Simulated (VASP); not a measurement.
These are optB88-vdW, VASP's PBE PAW potentials (set 64) (plane waves; VASP) values and carry that method's errors.

The input files of a VASP run:

POSCAR:
```
TlBr
1
    3.9496942140     0.0000000000     0.0000000000
    0.0000000000     3.9496942140     0.0000000000
    0.0000000000     0.0000000000     3.9496942140
Tl Br
1 1
Direct
  0.0000000000   0.0000000000   0.0000000000
  0.5000000000   0.5000000000   0.5000000000
```

INCAR:
```
NELM = 100   ! most electronic steps
LUSE_VDW = T
PREC = Accurate
LWAVE = F
ISIF = 2
LREAL = F   ! projection in real space or not
LCHARG = F
AGGAC = 0.0
LASPH = T   ! aspherical one-centre terms
GGA = BO
SIGMA = 0.05   ! width (eV)
ENCUT = 520   ! plane-wave cut-off (eV)
PARAM2 = 0.22
ISMEAR = 0
EDIFF = 1E-7   ! SCF stop (eV)
PARAM1 = 0.1833333333
SYSTEM = TlBr
LMAXMIX = 4
ALGO = Normal
```

### KPOINTS
```
Automatic mesh
0
G
 7 7 7
```

POTCAR, in this order: Tl_d Br (PBE.64 set). Program: vasp_std.

Output of the run:

OUTCAR:
```
 ion  position               nearest neighbor table
   1  0.000  0.000  0.000-   2 3.42   2 3.42   2 3.42   2 3.42   2 3.42   2 3.42   2 3.42   2 3.42
  LATTYP: Found a simple cubic cell.
 ALAT       =     3.9496942140
 Subroutine PRICEL returns:
 Original cell was already a primitive cell.
 Subroutine GETGRP returns: Found 48 space group operations
The static configuration has the point symmetry O_h .
The dynamic configuration has the point symmetry O_h .
 Subroutine INISYM returns: Found 48 space group operations
 Subroutine IBZKPT returns following result:
 Found     20 irreducible k-points:

 Following reciprocal coordinates:
            Coordinates               Weight
  0.000000  0.000000  0.000000      1.000000
  0.142857  0.000000  0.000000      6.000000
  0.285714  0.000000  0.000000      6.000000
  0.428571  0.000000  0.000000      6.000000
  0.142857  0.142857  0.000000     12.000000
  0.285714  0.142857  0.000000     24.000000
  0.428571  0.142857  0.000000     24.000000
  0.285714  0.285714  0.000000     12.000000
  0.428571  0.285714  0.000000     24.000000
  0.428571  0.428571  0.000000     12.000000
  0.142857  0.142857  0.142857      8.000000
  0.285714  0.142857  0.142857     24.000000
  0.428571  0.142857  0.142857     24.000000
  0.285714  0.285714  0.142857     24.000000
  0.428571  0.285714  0.142857     48.000000
  0.428571  0.428571  0.142857     24.000000
  0.285714  0.285714  0.285714      8.000000
  0.428571  0.285714  0.285714     24.000000
  0.428571  0.428571  0.285714     24.000000
  0.428571  0.428571  0.428571      8.000000
   k-points           NKPTS =     20   k-points in BZ     NKDIM =     20   number of bands    NBANDS=     14
   number of dos      NEDOS =    301   number of ions     NIONS =      2
   total plane-waves  NPLWV =  27000
   dimension x,y,z NGX =    30 NGY =   30 NGZ =   30
   dimension x,y,z NGXF=    60 NGYF=   60 NGZF=   60
...
```

### OSZICAR
```
       N       E                     dE             d eps       ncg     rms          rms(c)
DAV:   1     0.103764050065E+03    0.10376E+03   -0.99975E+03   576   0.125E+03
DAV:   2     0.289130689532E+01   -0.10087E+03   -0.97689E+02   728   0.246E+02
DAV:   3    -0.109547964686E+01   -0.39868E+01   -0.39823E+01   602   0.444E+01
DAV:   4    -0.111717117910E+01   -0.21692E-01   -0.21691E-01   710   0.401E+00
DAV:   5    -0.111738053863E+01   -0.20936E-03   -0.20936E-03   632   0.377E-01    0.285E+00
DAV:   6    -0.864847324809E+00    0.25253E+00   -0.46950E-01   644   0.385E+00    0.164E+00
DAV:   7    -0.844020343505E+00    0.20827E-01   -0.14563E-01   584   0.193E+00    0.883E-01
DAV:   8    -0.845450521580E+00   -0.14302E-02   -0.18011E-02   584   0.102E+00    0.128E-01
DAV:   9    -0.845183025615E+00    0.26750E-03   -0.13897E-03   662   0.237E-01    0.654E-02
DAV:  10    -0.845320609122E+00   -0.13758E-03   -0.42221E-04   578   0.135E-01    0.197E-02
DAV:  11    -0.845320203263E+00    0.40586E-06   -0.48128E-05   620   0.526E-02    0.689E-03
DAV:  12    -0.845321154919E+00   -0.95166E-06   -0.35827E-06   584   0.142E-02    0.177E-03
DAV:  13    -0.845321262349E+00   -0.10743E-06   -0.23607E-07   654   0.436E-03    0.447E-04
DAV:  14    -0.845321293345E+00   -0.30996E-07   -0.18978E-08   316   0.118E-03
   1 F= -.84532129E+00 E0= -.84532129E+00  d E =-.293348E-15
```

OUTCAR:
```
------------------------ aborting loop because EDIFF is reached ----------------------------------------
  FORCE on cell =-STRESS in cart. coord.  units (eV):
  Direction    XX          YY          ZZ          XY          YZ          ZX
  --------------------------------------------------------------------------------------
  Total        0.3298025      0.3298025      0.3298025     -0.0000000     -0.0000000     -0.0000000
  in kB        8.5757906      8.5757906      8.5757906     -0.0000000     -0.0000000     -0.0000000
  external PRESSURE =       8.5757906 kB  Pullay stress =       0.0000000 kB
  volume of cell :       61.62
      direct lattice vectors                 reciprocal lattice vectors
     3.949694214  0.000000000  0.000000000     0.253184157  0.000000000  0.000000000
     0.000000000  3.949694214  0.000000000     0.000000000  0.253184157  0.000000000
     0.000000000  0.000000000  3.949694214     0.000000000  0.000000000  0.253184157
  FREE ENERGIE OF THE ION-ELECTRON SYSTEM (eV)
  ---------------------------------------------------
  free  energy   TOTEN  =        -0.8453212933 eV

  energy  without entropy=       -0.8453212933  energy(sigma->0) =       -0.84532129
```
(Selected blocks of OUTCAR.)

The compound is TlBr in the CsCl type structure. This cell is one point of a volume scan, at 0.97 of the reference volume.
